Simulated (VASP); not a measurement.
## From one sheet to two: 1T-SnS2 monolayer

Aim: relax 1T-SnS2 monolayer, place its levels against the vacuum, then find how two sheets stack and bind.

Program: VASP 6.6.1. Level of theory: PBE with D3(BJ); plane waves and PAW (Sn, S), in the first sound run; inputs show where later runs differ. Results are calculated unless marked as measured.

This is a report of a sequence of runs, with most program output left out.

## (1) Set-up

The cell holds 3 atoms: 1 Sn and 2 S. Cell: a = 3.700 Å, b = 3.700 Å, c = 22.000 Å, α = 90.0°, β = 90.0°, γ = 120.0°. Vacuum lies along c.

Structure file:

```cif
data_structure
_symmetry_space_group_name_H-M 'P 1'
_symmetry_Int_Tables_number 1
_cell_length_a 3.7000
_cell_length_b 3.7000
_cell_length_c 22.0000
_cell_angle_alpha 90.000
_cell_angle_beta 90.000
_cell_angle_gamma 120.000
_cell_volume 260.83
loop_
_atom_site_label
_atom_site_type_symbol
_atom_site_fract_x
_atom_site_fract_y
_atom_site_fract_z
_atom_site_occupancy
Sn1 Sn 0.00000 0.00000 0.50000 1
S2 S 0.33333 0.66667 0.43182 1
S3 S 0.66667 0.33333 0.56818 1
```

## (2) Relaxing the monolayer

The sheet's cell relaxes in its plane with the atoms, while the vacuum is kept.

INCAR reads:

```
SYSTEM = SnS2
PREC = Normal
ENCUT = 350
EDIFF = 1E-06
NELM = 120
ISMEAR = 0
SIGMA = 0.03
LREAL = .FALSE.
ALGO = Normal
GGA = PE
IVDW = 12
NBANDS = 14
LORBIT = 11
LWAVE = .FALSE.
LCHARG = .FALSE.
KPAR = 4
IBRION = 2
NSW = 50
ISIF = 3
EDIFFG = -0.015
POTIM = 0.4
IDIPOL = 3
LDIPOL = .TRUE.
DIPOL = 0.5 0.5 0.5
LATTICE_CONSTRAINTS = .TRUE. .TRUE. .FALSE.
```

POSCAR reads:

```
SnS2
1.0
    3.7000000000      0.0000000000      0.0000000000
   -1.8500000000      3.2042939940      0.0000000000
    0.0000000000      0.0000000000     22.0000000000
Sn S
1 2
Direct
    0.0000000000      0.0000000000      0.5000000000
    0.3333333333      0.6666666667      0.4318181818
    0.6666666667      0.3333333333      0.5681818182
```

KPOINTS reads:

```
Automatic mesh
0
Gamma
9 9 1
0 0 0
```

PAW data sets: Sn and S (PBE family, release 64).

Command:

```
> mpirun -np 4 vasp_std
```

Wall time 57 s (4 MPI ranks of AMD EPYC 7R43, shared host); peak memory 0.69 GiB; 3.3 min of CPU time.

The gap is read on the k-mesh alone, so it is an upper bound where the band edges lie off the mesh. The data set Sn keeps the semicore shell frozen, which is cheaper and a little less accurate. The run keeps the 12 symmetry operations of its start, so it cannot find a distortion of lower symmetry.

Relaxation path:

```
step  energy less that of the first step (eV)  largest force (eV/Å)  pressure (GPa)  volume (Å³)
   1                                   0.0000                0.3086           -0.64       260.83
   2                                  -0.0164                0.0064            0.10       253.52
   3                                  -0.0169                0.0401           -0.01       254.52
   4                                  -0.0169                0.0459           -0.02       254.65
   5                                  -0.0170                0.0339           -0.02       254.84
   6                                  -0.0171                0.0036           -0.01       255.29
```

```
cell as run  before  after  change
      a (Å)   3.700  3.661  -1.1 %
      b (Å)   3.700  3.661  -1.1 %
```

The atoms that moved most (Å, along periodic axes as changes of fractional coordinates times the final cell, across vacuum about the mean position):

```
atom     dx     dy      dz  length
  S2  0.000  0.000   0.015   0.015
  S3  0.000  0.000  -0.015   0.015
```

The relaxed structure:

```
Sn S
1.0
     3.66052    0.00000    0.00000
    -1.83026    3.17010    0.00000
     0.00000    0.00000   22.00000
Sn S
1 2
Direct
  0.00000 0.00000 0.50000
  0.33333 0.66667 0.43252
  0.66667 0.33333 0.56748
```

This step gave:

* electronic cycles: 54
* electrons: 16
* free energy (TOTEN): -13.94 eV
* Fermi energy: -3.848 eV
* metallic: no
* dipole moment: 0, 0, 0 e·Å
* gap on the k-mesh: 1.641 eV
* least direct gap on the k-mesh: 1.891 eV

The run ended after 6 ionic steps, 0.017 eV below its first step, once forces and stress met EDIFFG = -0.015.

## (3) A second relaxation

The plane waves were chosen for the start cell, so the relaxation is repeated from its end.

INCAR, as its differences from that of step 2:

```diff
@@ -17,3 +17,3 @@
 IBRION = 2
-NSW = 50
+NSW = 30
 ISIF = 3
```

POSCAR reads:

```
SnS2
1.0
    3.6605172481      0.0000000000      0.0000000000
   -1.8302586240      3.1701009278      0.0000000000
    0.0000000000      0.0000000000     22.0000000000
Sn S
1 2
Direct
    0.0000000000      0.0000000000      0.5000000000
    0.3333333333      0.6666666667      0.4325208170
    0.6666666667      0.3333333333      0.5674791830
```

KPOINTS is that of step 2.

Command:

```
> mpirun -np 4 vasp_std
```

Wall time 21 s (4 MPI ranks); peak memory 0.67 GiB; 70 s of CPU time.

Little changed from the start: no atom moved by 0.005 Å and no cell edge by 0.1 %.

This step gave:

- electronic cycles: 20
- Fermi energy: -3.853 eV

The start already met the threshold, so nothing moved.

## (4) Potential and states of the slab

A static run writes the electrostatic potential without exchange and correlation (LVHAR), which is flat in the vacuum and gives the level to count from. The dipole correction cancels the field that unlike faces would set up across the vacuum.

INCAR reads:

```
SYSTEM = SnS2
PREC = Normal
ENCUT = 350
EDIFF = 1E-06
NELM = 120
ISMEAR = 0
SIGMA = 0.03
LREAL = .FALSE.
ALGO = Fast
GGA = PE
IVDW = 12
NBANDS = 14
LORBIT = 11
LWAVE = .FALSE.
LCHARG = .TRUE.
IDIPOL = 3
LDIPOL = .TRUE.
DIPOL = 0.5 0.5 0.5
LVHAR = .TRUE.
LVACPOTAV = .TRUE.
NEDOS = 1500
LELF = .TRUE.
```

POSCAR is that of step 3.

KPOINTS is that of step 3.

KPOINTS_OPT reads:

```
Line mode
14
Line-mode
Reciprocal
  0.00000000   0.00000000   0.00000000 GAMMA
  0.50000000   0.00000000   0.00000000 M

  0.50000000   0.00000000   0.00000000 M
  0.33333333   0.33333333   0.00000000 K

  0.33333333   0.33333333   0.00000000 K
  0.00000000   0.00000000   0.00000000 GAMMA
```

Command:

```
> mpirun -np 4 vasp_std
```

Elapsed: 48 s, on 4 MPI ranks; peak memory 0.47 GiB.

Numbers from this step:

```yaml
electronic_cycles: 18
fermi_energy: -3.897 eV
least_gap_on_mesh_and_path: 1.577 eV
least_direct_gap_on_mesh_and_path: 1.843 eV
vacuum_levels: 2.717, 2.717 eV
ionisation_potentials_of_the_upper_and_lower_face: 6.755, 6.755 eV
electron_affinities_of_the_upper_and_lower_face: 5.178, 5.178 eV
```

The electronic bands at the labelled points (eV, zero at the valence-band top; v1 is the highest filled band, c1 the lowest empty one):

```
          point     v4     v3     v2     v1    c1    c2    c3    c4
              Γ  -0.46  -0.46  -0.09  -0.09  2.46  3.88  5.49  5.49
0.46 of the way  -1.58  -1.45  -0.66  -0.05  2.72  4.91  6.14  6.37
              M  -2.20  -2.04  -0.53  -0.27  1.58  4.80  6.32  6.35
0.54 of the way  -3.10  -2.39  -0.76  -0.49  2.39  5.89  6.16  6.75
              K  -3.55  -3.13  -0.67  -0.67  2.66  6.13  6.13  7.58
0.46 of the way  -2.76  -1.42  -0.90  -0.33  2.87  5.63  6.07  6.45
              Γ  -0.46  -0.46  -0.09  -0.09  2.46  3.88  5.49  5.49
```

Of the projections kept (Sn, S), the largest for each band there; the rest of the weight can lie on other orbitals:

```
point      v4      v3      v2      v1       c1       c2       c3       c4
    Γ  S 0.76  S 0.76  S 0.85  S 0.85   S 0.54  Sn 0.74  Sn 0.87  Sn 0.87
    M  S 0.59  S 0.70  S 0.88  S 0.87  Sn 0.55  Sn 0.61  Sn 0.82  Sn 0.69
    K  S 0.59  S 0.54  S 0.89  S 0.89   S 0.57  Sn 0.55  Sn 0.55  Sn 0.66
    Γ  S 0.76  S 0.76  S 0.85  S 0.85   S 0.54  Sn 0.74  Sn 0.87  Sn 0.87
```

Zero at the Fermi level. Table of planar average of the electrostatic potential by height:

```
height (Å)  planar average of the electrostatic potential (eV)
       0.0                                                6.61
       0.5                                                6.61
       1.0                                                6.61
       1.5                                                6.61
       2.0                                                6.61
       2.5                                                6.61
       3.0                                                6.61
       3.5                                                6.61
       4.0                                                6.61
       4.5                                                6.61
       5.0                                                6.61
       5.5                                                6.61
       6.0                                                6.61
       6.5                                                6.61
       7.0                                                6.60
       7.5                                                6.54
       8.0                                                6.26
       8.5                                                4.94
       9.0                                               -1.60
       9.5                                               -9.07
      10.0                                               -6.57
      10.5                                               -6.62
      11.0                                               -8.57
      11.5                                               -6.62
      12.0                                               -6.57
      12.5                                               -9.07
      13.0                                               -1.60
      13.5                                                4.94
      14.0                                                6.26
      14.5                                                6.54
      15.0                                                6.60
      15.5                                                6.61
      16.0                                                6.61
      16.5                                                6.61
      17.0                                                6.61
      17.5                                                6.61
      18.0                                                6.61
      18.5                                                6.61
      19.0                                                6.61
      19.5                                                6.61
      20.0                                                6.61
      20.5                                                6.61
      21.0                                                6.61
      21.5                                                6.61
```

Density of states in the PAW spheres, an atom over height of the layer and energy from the Fermi level.

Values in states/eV, 22 rows by 3 columns, each cell a mean:
```
0.00 0.00 0.00
0.20 0.05 0.20
1.10 0.30 1.10
1.39 0.49 1.39
0.40 0.13 0.40
0.40 0.36 0.40
0.40 0.41 0.40
0.45 0.50 0.45
0.46 0.63 0.46
0.22 0.32 0.22
0.20 0.30 0.20
0.26 0.41 0.26
0.24 0.41 0.24
0.00 0.00 0.00
0.12 0.24 0.12
0.12 0.29 0.12
0.09 0.29 0.09
0.10 0.41 0.10
0.14 0.64 0.14
0.10 0.67 0.10
0.00 0.00 0.00
0.00 0.00 0.00
```
Columns: height of the layer (Å) from 9.5 to 12.5; rows upwards: energy from the Fermi level (eV) from -7.9 to 0.5.

ELF in the ca plane at fractional y = 0.000, with atoms of Sn within 0.2 Å of it. It is the smooth field of the valence electrons, not physical close to the nuclei.

Ten even steps from '0' (0.00) to '9' (0.76), each cell a mean:
```
00000000000000000000269999962100000000000000
00000000000000000012468999864210000000000000
00000000000000001356777777777653100000000000
00000000000010014689987434789986410000000000
00000000000000125899996313689998531000000000
00000000000000024799996323689997520000000000
00000000000000012567887656788775210000000000
00000000000000000124568888865431000000000000
00000000000000000001369999963100000000000000
00000000000000000000269999962000000000000000
```
Columns run along c (16.0 Å, from fractional 0.10 to 0.83 of the cell), rows up along a (3.7 Å). Atoms in or near the plane, at fractional coordinates: Sn at (0.50, 0.00).

Valence density in the ca plane at fractional y = 0.000, with atoms of Sn within 0.2 Å of it. It is the smooth field of the valence electrons, not physical close to the nuclei.

Values in e/Å³, 6 rows by 16 columns, each cell a mean:
```
0.00 0.00 0.00 0.00 0.00 0.00 0.02 0.13 0.11 0.15 0.10 0.02 0.00 0.00 0.00 0.00
0.00 0.00 0.00 0.00 0.00 0.01 0.06 0.21 0.23 0.24 0.18 0.04 0.00 0.00 0.00 0.00
0.00 0.00 0.00 0.00 0.00 0.01 0.12 0.33 0.18 0.22 0.31 0.07 0.00 0.00 0.00 0.00
0.00 0.00 0.00 0.00 0.00 0.01 0.10 0.30 0.19 0.22 0.28 0.07 0.00 0.00 0.00 0.00
0.00 0.00 0.00 0.00 0.00 0.00 0.04 0.17 0.22 0.23 0.14 0.03 0.00 0.00 0.00 0.00
0.00 0.00 0.00 0.00 0.00 0.00 0.02 0.12 0.06 0.11 0.09 0.01 0.00 0.00 0.00 0.00
```
Columns run along c (16.0 Å, from fractional 0.10 to 0.83 of the cell), rows up along a (3.7 Å). Atoms in or near the plane, at fractional coordinates: Sn at (0.50, 0.00).

The map of layer states is cut here 0.5 eV above the Fermi level, so it leaves out the states above that.

The vacuum level lies 6.76 eV above the highest filled level at the upper face; both faces agree, as the slab has next to no dipole.

The program found no field-free point at its default tolerance, but its printed level agrees with the flat part of the planar average.

## (5) The slab in a field, field -0.1

A field across the slab, with the atoms held, gives the electronic response: the dipole changes linearly with the field, and the energy has a linear term from the slab's own dipole and a quadratic one from its polarisability.

INCAR reads:

```
SYSTEM = SnS2
PREC = Normal
ENCUT = 350
EDIFF = 1E-06
NELM = 120
ISMEAR = 0
SIGMA = 0.03
LREAL = .FALSE.
ALGO = Fast
GGA = PE
IVDW = 12
NBANDS = 14
LORBIT = 11
LWAVE = .FALSE.
LCHARG = .FALSE.
KPAR = 4
IDIPOL = 3
LDIPOL = .TRUE.
DIPOL = 0.5 0.5 0.5
EFIELD = -0.1
```

POSCAR is that of step 4.

KPOINTS is that of step 4.

Command:

```
> mpirun -np 4 vasp_std
```

Wall time 22 s (4 MPI ranks); peak memory 0.69 GiB; 72 s of CPU time.

This step gave:

| Property | Result |
| --- | --- |
| electronic cycles | 20 |
| Fermi energy | -3.890 eV |
| dipole moment | 0, 0, -0.03058 e·Å |

VASP counts the dipole in electrons times Å, so a positive number points the physical dipole along −c. A positive EFIELD is likewise a physical field along −c.

Energy at zero smearing: -13.93771 eV.

## (6) The slab in a field, field 0.1

INCAR, as its differences from that of step 5:

```diff
@@ -19,2 +19,2 @@
 DIPOL = 0.5 0.5 0.5
-EFIELD = -0.1
+EFIELD = 0.1
```

POSCAR is that of step 5.

KPOINTS is that of step 5.

Command:

```
> mpirun -np 4 vasp_std
```

The job ended after 22 s (4 MPI ranks; peak memory 0.66 GiB).

This step gave:

| Quantity | Value |
| --- | --- |
| Fermi energy | -3.888 eV |
| dipole moment | 0, 0, 0.03058 e·Å |

Energy at zero smearing: -13.93771 eV.

## (7) With spin-orbit coupling

This step: PBE with D3(BJ), spin-orbit coupling; plane waves and PAW (Sn, S) (VASP 6.6.1).

For heavy elements spin-orbit coupling shifts the highest filled levels.

INCAR, as its differences from that of step 6:

```diff
@@ -11,4 +11,8 @@
 IVDW = 12
-NBANDS = 14
-LORBIT = 11
+LNONCOLLINEAR = .TRUE.
+MAGMOM = 0 0 0 0 0 0 0 0 0
+NBANDS = 28
+GGA_COMPAT = .FALSE.
+LASPH = .TRUE.
+LSORBIT = .TRUE.
 LWAVE = .FALSE.
@@ -19,2 +23 @@
 DIPOL = 0.5 0.5 0.5
-EFIELD = 0.1
```

POSCAR is that of step 6.

KPOINTS is that of step 6.

KPOINTS_OPT is that of step 4.

Command:

```
> mpirun -np 4 vasp_ncl
```

It took 3.1 min on 4 MPI ranks; peak memory 1.5 GiB.

LASPH is switched on together with spin-orbit coupling, so the change from the scalar run holds both.

This step gave:

* electronic cycles: 21
* free energy (TOTEN): -13.97 eV
* Fermi energy: -3.877 eV
* least gap on mesh and path: 1.579 eV
* least direct gap on mesh and path: 1.844 eV
* dipole moment: 0, 0, 0 e·Å

On-site spin-orbit energy by atom:

```
atom  on-site spin-orbit energy (eV)
 Sn1                         -0.0499
  S2                         -0.0022
  S3                         -0.0022
```

Electronic bands along the path, in eV, zero at the valence-band top; v1 is the highest filled band, c1 the lowest empty one:

```
          point     v4     v3     v2     v1    c1    c2    c3    c4
              Γ  -0.12  -0.12  -0.07  -0.07  2.47  2.47  3.84  3.84
0.46 of the way  -0.66  -0.66  -0.05  -0.05  2.72  2.72  4.88  4.88
              M  -0.53  -0.53  -0.26  -0.26  1.58  1.58  4.78  4.78
0.54 of the way  -0.77  -0.77  -0.49  -0.49  2.40  2.40  5.84  5.84
              K  -0.68  -0.68  -0.67  -0.67  2.66  2.66  6.02  6.02
0.46 of the way  -0.90  -0.90  -0.33  -0.33  2.87  2.87  5.58  5.58
              Γ  -0.12  -0.12  -0.07  -0.07  2.47  2.47  3.84  3.84
```

## (8) A rigid stacking

This step: PBE with D3(BJ); plane waves and PAW (Sn, S) (VASP 6.6.1).

System of this step: bilayer of 1T-SnS2 monolayer. The cell holds 6 atoms: 2 Sn and 4 S. Cell: a = 3.661 Å, b = 3.661 Å, c = 26.038 Å, α = 90.0°, β = 90.0°, γ = 120.0°. upper sheet same orientation, shifted by (0.00, 0.00). Vacuum lies along c.

Two rigid sheets are set at a typed distance in several high-symmetry stackings, to find where to start. The upper sheet is shifted or turned in the plane and never flipped over.

INCAR reads:

```
SYSTEM = SnS2
PREC = Normal
ENCUT = 350
EDIFF = 1E-05
NELM = 120
ISMEAR = 0
SIGMA = 0.03
LREAL = .FALSE.
ALGO = Fast
GGA = PE
IVDW = 12
NBANDS = 22
LORBIT = 11
LWAVE = .FALSE.
LCHARG = .FALSE.
KPAR = 4
IDIPOL = 3
LDIPOL = .TRUE.
DIPOL = 0.5 0.5 0.5
```

POSCAR reads:

```
SnS2
1.0
    3.6605172481      0.0000000000      0.0000000000
   -1.8302586240      3.1701009278      0.0000000000
    0.0000000000      0.0000000000     26.0381681040
Sn S
2 4
Direct
    0.0000000000      0.0000000000      0.3834579300
    0.0000000000      0.0000000000      0.6165420700
    0.3333333300      0.6666666700      0.3264438600
    0.6666666700      0.3333333300      0.4404720000
    0.3333333300      0.6666666700      0.5595280000
    0.6666666700      0.3333333300      0.6735561400
```

KPOINTS is that of step 7.

Command:

```
> mpirun -np 4 vasp_std
```

The job ended after 29 s (4 MPI ranks; peak memory 0.69 GiB; 96 s of CPU time).

Numbers from this step:

* electronic cycles: 17
* electrons: 32
* free energy (TOTEN): -28.09 eV
* Fermi energy: -1.974 eV
* gap on the k-mesh: 1.579 eV
* least direct gap on the k-mesh: 1.797 eV

Energy at zero smearing: -28.08611 eV.

## (9) A rigid stacking

INCAR is that of step 8.

POSCAR reads:

```
SnS2
1.0
    3.6605172481      0.0000000000      0.0000000000
   -1.8302586240      3.1701009278      0.0000000000
    0.0000000000      0.0000000000     26.0381681040
Sn S
2 4
Direct
    0.0000000000      0.0000000000      0.3834579300
    0.3333333300      0.6666666700      0.6165420700
    0.3333333300      0.6666666700      0.3264438600
    0.6666666700      0.3333333300      0.4404720000
    0.6666666700      0.3333333300      0.5595280000
    0.0000000000      1.0000000000      0.6735561400
```

KPOINTS is that of step 8.

Command:

```
> mpirun -np 4 vasp_std
```

It took 27 s on 4 MPI ranks; peak memory 0.72 GiB.

Energy at zero smearing: -27.92802 eV.

## (10) A rigid stacking

INCAR is that of step 9.

POSCAR reads:

```
SnS2
1.0
    3.6605172481      0.0000000000      0.0000000000
   -1.8302586240      3.1701009278      0.0000000000
    0.0000000000      0.0000000000     26.0381681040
Sn S
2 4
Direct
    0.0000000000      0.0000000000      0.3834579300
    0.6666666700      0.3333333300      0.6165420700
    0.3333333300      0.6666666700      0.3264438600
    0.6666666700      0.3333333300      0.4404720000
    1.0000000000      0.0000000000      0.5595280000
    0.3333333300      0.6666666700      0.6735561400
```

KPOINTS is that of step 9.

Command:

```
> mpirun -np 4 vasp_std
```

Elapsed: 26 s, on 4 MPI ranks; peak memory 0.74 GiB; 86 s of CPU time.

Energy at zero smearing: -28.07541 eV.

## (11) A rigid stacking

INCAR is that of step 10.

POSCAR reads:

```
SnS2
1.0
    3.6605172481      0.0000000000      0.0000000000
   -1.8302586240      3.1701009278      0.0000000000
    0.0000000000      0.0000000000     26.0381681040
Sn S
2 4
Direct
    0.0000000000      0.0000000000      0.3834579300
    0.0000000000      0.0000000000      0.6165420700
    0.3333333300      0.6666666700      0.3264438600
    0.6666666700      0.3333333300      0.4404720000
    0.6666666700      0.3333333300      0.5595280000
    0.3333333300      0.6666666700      0.6735561400
```

KPOINTS is that of step 10.

Command:

```
> mpirun -np 4 vasp_std
```

Elapsed: 28 s, on 4 MPI ranks; peak memory 0.74 GiB.

Energy at zero smearing: -27.91665 eV.

## (12) A rigid stacking

INCAR is that of step 11.

POSCAR reads:

```
SnS2
1.0
    3.6605172481      0.0000000000      0.0000000000
   -1.8302586240      3.1701009278      0.0000000000
    0.0000000000      0.0000000000     26.0381681040
Sn S
2 4
Direct
    0.0000000000      0.0000000000      0.3834579300
    0.3333333300      0.6666666700      0.6165420700
    0.3333333300      0.6666666700      0.3264438600
    0.6666666700      0.3333333300      0.4404720000
    0.0000000000      1.0000000000      0.5595280000
    0.6666666700      0.3333333300      0.6735561400
```

KPOINTS is that of step 11.

Command:

```
> mpirun -np 4 vasp_std
```

Run time: 29 s. Hardware: 4 MPI ranks; peak memory 0.73 GiB.

Energy at zero smearing: -28.08436 eV.

(Part 1 of 2 ends here.)

[Lines on the potential files, build, host, timing and source positions are cut from VASP's logs without a mark.]

[Logs are printed without paths, hosts, clocks, repeated set-up lines and the standing remarks that a program may print on its own settings, such as how far it seeks lower states.]

[Hosts, paths, dates, database ids (printed as entryN), source tags and the programs' standing remarks are cut or masked in the printed files.]

[Runs that stopped without an error message from VASP are left out.]

[In band tables of VASP the shares of atoms and orbitals are scaled to a sum of 1 inside the atoms' spheres.]
